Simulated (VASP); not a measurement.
Method: PBE GGA with D4 dispersion, VASP's PBE PAW potentials (set 64) (plane waves; VASP 6.6.1).

VASP input:

File KPOINTS:
```
Regular mesh
0
Gamma
  7 7 2
```

INCAR:
```
# general
SYSTEM  = WSe2
PREC    = Accurate
ENCUT   = 520
LREAL   = .FALSE.
LASPH   = .TRUE.

# electronic loop
EDIFF   = 1E-6
NELM    = 100
ALGO    = Normal
LMAXMIX = 6

# smearing
ISMEAR  = 0
SIGMA   = 0.05

# functional
GGA     = PE
IVDW    = 13

# ions
IBRION  = 2
NSW     = 60
ISIF    = 3
EDIFFG  = -0.02

# output
LWAVE   = .FALSE.
LCHARG  = .FALSE.
```

File POSCAR:
```
WSe2
1.0
  1.6394776371  -2.8396582413   0.0000000000
  1.6394776371   2.8396582413   0.0000000000
  0.0000000000   0.0000000000  12.9992194181
W Se
2 4
Direct
  0.3333330000   0.6666670000   0.2500000000
  0.6666670000   0.3333330000   0.7500000000
  0.3333330000   0.6666670000   0.8798172775
  0.6666670000   0.3333330000   0.3798172775
  0.6666670000   0.3333330000   0.1201827225
  0.3333330000   0.6666670000   0.6201827225
```

POTCAR, in this order: W_sv Se (PBE.64 set). Program: vasp_std.

Output

OSZICAR:
```
       N       E                     dE             d eps       ncg     rms          rms(c)
DAV:   1     0.514835114631E+03    0.51484E+03   -0.28327E+04  1104   0.164E+03
DAV:   2    -0.115173474655E+02   -0.52635E+03   -0.51466E+03  1182   0.430E+02
DAV:   3    -0.442679619314E+02   -0.32751E+02   -0.32476E+02  1268   0.959E+01
DAV:   4    -0.450131710432E+02   -0.74521E+00   -0.74301E+00  1218   0.150E+01
DAV:   5    -0.450320966727E+02   -0.18926E-01   -0.18920E-01  1302   0.217E+00    0.298E+01
DAV:   6    -0.435197873970E+02    0.15123E+01   -0.10485E+01  1152   0.180E+01    0.108E+01
DAV:   7    -0.432920436434E+02    0.22774E+00   -0.45794E+00  1119   0.890E+00    0.561E+00
DAV:   8    -0.431223536955E+02    0.16969E+00   -0.74414E-01  1309   0.482E+00    0.118E+00
DAV:   9    -0.431245965655E+02   -0.22429E-02   -0.61218E-02  1244   0.128E+00    0.796E-01
DAV:  10    -0.431232987180E+02    0.12978E-02   -0.20722E-02  1301   0.920E-01    0.216E-01
DAV:  11    -0.431231454222E+02    0.15330E-03   -0.31858E-03  1249   0.351E-01    0.165E-01
DAV:  12    -0.431231160179E+02    0.29404E-04   -0.12112E-04  1289   0.619E-02    0.103E-01
DAV:  13    -0.431231083617E+02    0.76562E-05   -0.14449E-04  1265   0.668E-02    0.503E-03
DAV:  14    -0.431231092097E+02   -0.84806E-06   -0.46032E-06  1074   0.132E-02
   1 F= -.46063853E+02 E0= -.46063853E+02  d E =-.460639E+02
       N       E                     dE             d eps       ncg     rms          rms(c)
DAV:   1    -0.431247138152E+02   -0.16055E-02   -0.10831E-01  1007   0.216E+00    0.267E-01
DAV:   2    -0.431227898392E+02    0.19240E-02   -0.12912E-02  1237   0.655E-01    0.151E-01
DAV:   3    -0.431224171409E+02    0.37270E-03   -0.10093E-03  1236   0.172E-01    0.688E-02
DAV:   4    -0.431222724445E+02    0.14470E-03   -0.56420E-04  1197   0.118E-01    0.228E-02
DAV:   5    -0.431222724553E+02   -0.10848E-07   -0.33678E-05  1146   0.309E-02    0.981E-03
DAV:   6    -0.431222725318E+02   -0.76455E-07   -0.26859E-06   973   0.772E-03
   2 F= -.46064697E+02 E0= -.46064697E+02  d E =-.844600E-03
       N       E                     dE             d eps       ncg     rms          rms(c)
DAV:   1    -0.431251520596E+02   -0.28796E-02   -0.20898E-01  1000   0.301E+00    0.371E-01
DAV:   2    -0.431214416024E+02    0.37105E-02   -0.24759E-02  1217   0.905E-01    0.210E-01
DAV:   3    -0.431207257733E+02    0.71583E-03   -0.19344E-03  1244   0.238E-01    0.953E-02
DAV:   4    -0.431204480422E+02    0.27773E-03   -0.10772E-03  1155   0.163E-01    0.315E-02
DAV:   5    -0.431204483619E+02   -0.31978E-06   -0.67862E-05  1132   0.437E-02    0.139E-02
DAV:   6    -0.431204485385E+02   -0.17658E-06   -0.53833E-06  1156   0.106E-02
   3 F= -.46065291E+02 E0= -.46065291E+02  d E =-.143811E-02
       N       E                     dE             d eps       ncg     rms          rms(c)
DAV:   1    -0.431187399592E+02    0.17084E-02   -0.50839E-02  1020   0.129E+00    0.156E-01
DAV:   2    -0.431182740948E+02    0.46586E-03   -0.49626E-03  1122   0.431E-01    0.774E-02
DAV:   3    -0.431181926855E+02    0.81409E-04   -0.29501E-04  1238   0.838E-02    0.484E-02
DAV:   4    -0.431181668433E+02    0.25842E-04   -0.76204E-05  1118   0.451E-02    0.335E-02
DAV:   5    -0.431181654532E+02    0.13901E-05   -0.79354E-06  1167   0.180E-02    0.147E-02
DAV:   6    -0.431181648630E+02    0.59019E-06   -0.39688E-06   962   0.926E-03
   4 F= -.46065972E+02 E0= -.46065972E+02  d E =-.680998E-03
       N       E                     dE             d eps       ncg     rms          rms(c)
DAV:   1    -0.431152854790E+02    0.28800E-02   -0.42738E-01  1013   0.375E+00    0.452E-01
DAV:   2    -0.431113580494E+02    0.39274E-02   -0.41861E-02  1101   0.125E+00    0.224E-01
DAV:   3    -0.431106711668E+02    0.68688E-03   -0.25472E-03  1231   0.245E-01    0.137E-01
DAV:   4    -0.431104577596E+02    0.21341E-03   -0.63712E-04  1076   0.132E-01    0.961E-02
DAV:   5    -0.431104444822E+02    0.13277E-04   -0.67038E-05  1189   0.523E-02    0.418E-02
DAV:   6    -0.431104392858E+02    0.51963E-05   -0.33775E-05  1158   0.267E-02    0.522E-03
DAV:   7    -0.431104387066E+02    0.57919E-06   -0.43939E-06  1011   0.118E-02
   5 F= -.46066876E+02 E0= -.46066876E+02  d E =-.158493E-02
       N       E                     dE             d eps       ncg     rms          rms(c)
DAV:   1    -0.431077195947E+02    0.27197E-02   -0.27290E-02  1048   0.124E+00    0.233E-01
DAV:   2    -0.431070408836E+02    0.67871E-03   -0.48712E-03  1131   0.443E-01    0.810E-02
DAV:   3    -0.431069028000E+02    0.13808E-03   -0.59272E-04  1158   0.105E-01    0.337E-02
DAV:   4    -0.431068745783E+02    0.28222E-04   -0.11040E-04  1104   0.637E-02    0.300E-02
DAV:   5    -0.431068752314E+02   -0.65313E-06   -0.13357E-05  1288   0.213E-02    0.153E-02
DAV:   6    -0.431068741623E+02    0.10691E-05   -0.96445E-06  1078   0.135E-02    0.332E-03
DAV:   7    -0.431068740347E+02    0.12759E-06   -0.10517E-06   573   0.689E-03
   6 F= -.46067155E+02 E0= -.46067155E+02  d E =-.279535E-03
       N       E                     dE             d eps       ncg     rms          rms(c)
DAV:   1    -0.431032172877E+02    0.36569E-02   -0.22684E-01  1041   0.357E+00    0.676E-01
DAV:   2    -0.430975653086E+02    0.56520E-02   -0.40149E-02  1108   0.127E+00    0.233E-01
DAV:   3    -0.430964252660E+02    0.11400E-02   -0.48391E-03  1144   0.300E-01    0.971E-02
DAV:   4    -0.430961854479E+02    0.23982E-03   -0.91073E-04  1097   0.183E-01    0.866E-02
DAV:   5    -0.430961834953E+02    0.19526E-05   -0.10905E-04  1281   0.610E-02    0.436E-02
DAV:   6    -0.430961705229E+02    0.12972E-04   -0.79502E-05  1220   0.385E-02    0.957E-03
DAV:   7    -0.430961699224E+02    0.60049E-06   -0.92819E-06  1118   0.186E-02
   7 F= -.46067539E+02 E0= -.46067539E+02  d E =-.663294E-03
```

OUTCAR:
```
------------------------ aborting loop because EDIFF is reached ----------------------------------------
  Edisp (eV):   -2.97137
  FORCE on cell =-STRESS in cart. coord.  units (eV):
  Direction    XX          YY          ZZ          XY          YZ          ZX
  --------------------------------------------------------------------------------------
  Total       0.00279     0.00279    -0.11353     0.00000    -0.00000     0.00000
  in kB       0.03734     0.03734    -1.51907     0.00000    -0.00000     0.00000
  external pressure =       -0.48 kB  Pullay stress =        0.00 kB
  volume of cell :      119.74
      direct lattice vectors                 reciprocal lattice vectors
     1.640067447 -2.840679821 -0.000000000     0.304865511 -0.176014205 -0.000000000
     1.640067447  2.840679821  0.000000000     0.304865511  0.176014205 -0.000000000
     0.000000000 -0.000000000 12.850411823     0.000000000 -0.000000000  0.077818518
 POSITION                                       TOTAL-FORCE (eV/Angst)
 -----------------------------------------------------------------------------------
      1.64007      0.94690      3.21260        -0.000000      0.000000     -0.000000
      1.64007     -0.94690      9.63781         0.000000     -0.000000     -0.000000
      1.64007      0.94690     11.32619        -0.000000     -0.000000     -0.018059
      1.64007     -0.94690      4.90098         0.000000      0.000000     -0.018059
      1.64007     -0.94690      1.52422         0.000000      0.000000      0.018059
      1.64007      0.94690      7.94943        -0.000000     -0.000000      0.018059
 -----------------------------------------------------------------------------------
    total drift:                               -0.000000      0.001054     -0.000034
  FREE ENERGIE OF THE ION-ELECTRON SYSTEM (eV)
  ---------------------------------------------------
  free  energy   TOTEN  =       -46.0675389018 eV

  energy  without entropy=      -46.0675389018  energy(sigma->0) =      -46.06753890

 reached required accuracy - stopping structural energy minimisation
```
(Selected blocks of OUTCAR.)

File CONTCAR:
```
WSe2
   1.00000000000000
     1.6400674467787155   -2.8406798212911810   -0.0000000000000000
     1.6400674467787155    2.8406798212911810    0.0000000000000000
     0.0000000000000000   -0.0000000000000000   12.8504118227116830
  W               Se
     2     4
Direct
     0.3333330000000032    0.6666669999999968    0.2500000000000000
     0.6666669999999968    0.3333330000000032    0.7500000000000000
     0.3333330000000032    0.6666669999999968    0.8813873450325111
     0.6666669999999968    0.3333330000000032    0.3813873450325113
     0.6666669999999968    0.3333330000000032    0.1186126549674887
     0.3333330000000032    0.6666669999999968    0.6186126549674889
```

**OUTCAR**
```
 val. band max:        6.4362747612   @ k =   0.0000   0.0000   0.0000

 cond. band min:       7.4879862008   @ k =   0.1429   0.1429   0.0000


 Fermi energy:         6.6813003530

 k-point     1 :       0.0000    0.0000    0.0000
  band No.  band energies     occupation
      1     -67.8881      2.00000
      2     -67.8881      2.00000
      3     -32.1356      2.00000
      4     -32.1356      2.00000
      5     -31.9991      2.00000
      6     -31.9991      2.00000
      7     -31.9991      2.00000
      8     -31.9991      2.00000
      9      -8.8674      2.00000
     10      -8.5636      2.00000
     11      -7.7405      2.00000
     12      -7.2427      2.00000
     13      -0.7792      2.00000
     14       0.4561      2.00000
     15       2.6783      2.00000
     16       3.8428      2.00000
     17       3.8428      2.00000
     18       3.8640      2.00000
     19       3.8640      2.00000
     20       4.9482      2.00000
     21       4.9482      2.00000
     22       5.0152      2.00000
     23       5.0153      2.00000
     24       5.2572      2.00000
     25       5.4521      2.00000
     26       6.4363      2.00000
     27       9.0871      0.00000
     28       9.0872      0.00000
     29       9.1380      0.00000
     30       9.1491      0.00000
     31       9.1500      0.00000

 k-point     2 :       0.1429    0.0000    0.0000
  band No.  band energies     occupation
      1     -67.8861      2.00000
      2     -67.8861      2.00000
      3     -32.1270      2.00000
      4     -32.1270      2.00000
      5     -32.0445      2.00000
      6     -32.0445      2.00000
      7     -32.0098      2.00000
      8     -32.0098      2.00000
      9      -8.5611      2.00000
     10      -8.2610      2.00000
     11      -7.5651      2.00000
     12      -7.1027      2.00000
     13      -0.3874      2.00000
     14       0.8392      2.00000
     15       2.4267      2.00000
     16       2.9723      2.00000
     17       3.0351      2.00000
...
```

Unless said otherwise, spin-orbit coupling is left out, though it shifts the bands of the heavy elements here. The band edges are only the extremes on the 7×7×2 mesh, which misses K and points between, so the gap read from them is an upper bound for this level and comes out too wide.

The compound is WSe2 in the 2H layered structure. This run relaxes it. Symmetry was kept, so distortions that lower it aren't found. The start is the result of an earlier pass.
